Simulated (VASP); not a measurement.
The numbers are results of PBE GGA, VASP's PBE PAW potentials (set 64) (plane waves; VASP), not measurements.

VASP input:

### INCAR
```
# general
SYSTEM =TlBr
PREC   =Accurate
ENCUT  =520   # plane-wave cut-off (eV)
LREAL  =.FALSE.   # projection in real space or not
LASPH  =.TRUE.   # aspherical one-centre terms

# electronic loop
EDIFF  =1E-6
NELM   =100
ALGO   =Normal   # blocked Davidson
LMAXMIX=4   # l cut-off of mixed one-centre charges

# smearing
ISMEAR =0   # Gaussian
SIGMA  =0.05   # width (eV)

# functional
GGA    =PE

# ions
IBRION =2
NSW    =60   # most ionic steps
ISIF   =3
EDIFFG =-0.01   # ionic stop

# output
LWAVE  =.FALSE.
LCHARG =.FALSE.
```

KPOINTS:
```
Automatic mesh
0
G
  6 6 6
```

POSCAR:
```
TlBr
1.0
  4.0476627134   0.0000000000   0.0000000000
  0.0000000000   4.0476627134   0.0000000000
  0.0000000000   0.0000000000   4.0476627134
Tl Br
1 1
Cartesian
  0.0000000000   0.0000000000   0.0000000000
  2.0238313567   2.0238313567   2.0238313567
```

POTCAR, in this order: Tl_d Br (PBE.64 set). Program: vasp_std.

Output of the run:

**OSZICAR**
```
       N       E                     dE             d eps       ncg     rms          rms(c)
DAV:   1     0.989733750204E+02    0.98973E+02   -0.99437E+03   560   0.124E+03
DAV:   2    -0.172467414462E+01   -0.10070E+03   -0.98806E+02   692   0.247E+02
DAV:   3    -0.582472863116E+01   -0.41001E+01   -0.40924E+01   656   0.441E+01
DAV:   4    -0.584669228603E+01   -0.21964E-01   -0.21962E-01   632   0.393E+00
DAV:   5    -0.584689300818E+01   -0.20072E-03   -0.20072E-03   668   0.378E-01    0.257E+00
DAV:   6    -0.557380592636E+01    0.27309E+00   -0.47403E-01   628   0.372E+00    0.150E+00
DAV:   7    -0.554440689540E+01    0.29399E-01   -0.15438E-01   566   0.187E+00    0.831E-01
DAV:   8    -0.554515962934E+01   -0.75273E-03   -0.19124E-02   608   0.999E-01    0.136E-01
DAV:   9    -0.554495235083E+01    0.20728E-03   -0.16505E-03   646   0.229E-01    0.808E-02
DAV:  10    -0.554511368113E+01   -0.16133E-03   -0.38030E-04   572   0.111E-01    0.227E-02
DAV:  11    -0.554510951398E+01    0.41672E-05   -0.42175E-05   650   0.468E-02    0.534E-03
DAV:  12    -0.554511036906E+01   -0.85509E-06   -0.32429E-06   582   0.119E-02
   1 F= -.55451104E+01 E0= -.55451104E+01  d E =-.554511E+01
```

File OUTCAR:
```
------------------------ aborting loop because EDIFF is reached ----------------------------------------
  FORCE on cell =-STRESS in cart. coord.  units (eV):
  Direction    XX          YY          ZZ          XY          YZ          ZX
  --------------------------------------------------------------------------------------
  Total        0.0183614      0.0183614      0.0183614      0.0000000      0.0000000     -0.0000000
  in kB        0.4436113      0.4436113      0.4436113      0.0000000      0.0000000     -0.0000000
  external PRESSURE =       0.4436113 kB  Pullay stress =       0.0000000 kB
  volume of cell :       66.32
      direct lattice vectors                 reciprocal lattice vectors
     4.047662713  0.000000000  0.000000000     0.247056158  0.000000000  0.000000000
     0.000000000  4.047662713  0.000000000     0.000000000  0.247056158  0.000000000
     0.000000000  0.000000000  4.047662713     0.000000000  0.000000000  0.247056158
  FREE ENERGIE OF THE ION-ELECTRON SYSTEM (eV)
  ---------------------------------------------------
  free  energy   TOTEN  =        -5.5451103691 eV

  energy  without entropy=       -5.5451103691  energy(sigma->0) =       -5.54511037

 reached required accuracy - stopping structural energy minimisation
```
(Selected blocks of OUTCAR.)

The compound is TlBr in the CsCl type structure. It was relaxed first. The start is the result of an earlier pass.
